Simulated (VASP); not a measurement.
**YTl3In3BRh3 (an interface model): single point with LDA**

YTl3In3BRh3 (an interface model):

```
CELL_PARAMETERS angstrom
-3.94730 -0.00253 0.10407
0.00253 3.90509 0.00169
0.41253 -0.00669 -15.45126
ATOMIC_POSITIONS crystal
Y 0.74035 0.71193 0.92179
Rh 0.27815 0.18101 0.93238
Rh 0.23059 0.67344 0.77439
Rh 0.76147 0.17569 0.78874
B 0.25630 0.09585 0.80913
Tl 0.91876 0.48930 0.53331
Tl 0.90476 0.47526 0.31165
Tl 0.98899 0.50768 0.09891
In 0.42741 0.01390 0.63692
In 0.45503 0.02307 0.41582
In 0.43951 0.96783 0.19689
```

The cell was built by a generator and needn't be a form met in nature.

* Program: VASP 6.6.1
* Task: single point
* Functional: LDA
* Potentials or basis: VASP PAW LDA potentials, release 64 (Y_sv, Rh_pv, B, Tl_d, In_d)
* Cutoff: 520 eV
* k mesh: 4 × 4 × 1
* Occupations: gaussian, width 0.1 eV
* Spin: no spin polarisation
* Dipole correction: no
* Further INCAR settings: ALGO = Fast; EDIFF = 1e-07; NBANDS = 80

| Item | Value |
| --- | --- |
| Pressure | 2.6 GPa |
| Largest force | 5.622 eV/Å |
| Band gap on the k mesh | none (metal or under the smearing width) |

Forces in eV/Å, atoms in the order of the input:
```
Y   -0.344 -0.527  0.419
Rh   0.715  1.219 -1.351
Rh  -0.237 -5.326  1.785
Rh   1.233  0.835  0.259
B   -0.732  4.190 -0.688
Tl   0.010  0.212 -0.290
Tl  -0.213  0.136  0.038
Tl  -0.166 -0.591  0.201
In  -0.169 -0.040 -0.285
In   0.168 -0.308 -0.139
In  -0.263  0.199  0.051
```

Stress tensor (GPa, compression positive):
```
 1.69 -0.09  1.27
-0.09  5.62 -1.24
 1.27 -1.24  0.60
```

Levels at points of the mesh, in eV from the Fermi level:
```tsv
k point	band 64	band 65	band 66	band 67	band 68	band 69	band 70	band 71	band 72	band 73
(0.00, 0.00, 0.00)	-0.39	0.40	0.79	0.93	1.01	1.46	1.53	1.84	2.00	2.34
(0.50, 0.00, 0.00)	-1.37	-1.17	-0.98	-0.79	-0.69	0.27	0.78	1.38	2.20	2.28
(0.00, 0.50, 0.00)	-1.34	-0.94	-0.89	-0.78	-0.63	0.21	0.73	1.23	1.94	2.32
(0.50, 0.50, 0.00)	-1.72	-1.55	-1.36	-1.00	-0.59	-0.53	-0.25	0.19	0.40	0.65
```

Run time: 19 min on 1 thread of Intel(R) Xeon(R) Platinum 8259CL CPU @ 2.50GHz (Skylake/Cascade Lake), on a shared host, peak memory 0.37 GiB.

Caveat: the k mesh is coarse (spacing up to 0.40 Å⁻¹), so the values aren't converged. The run has no spin-orbit coupling, so splittings on Tl are missing.
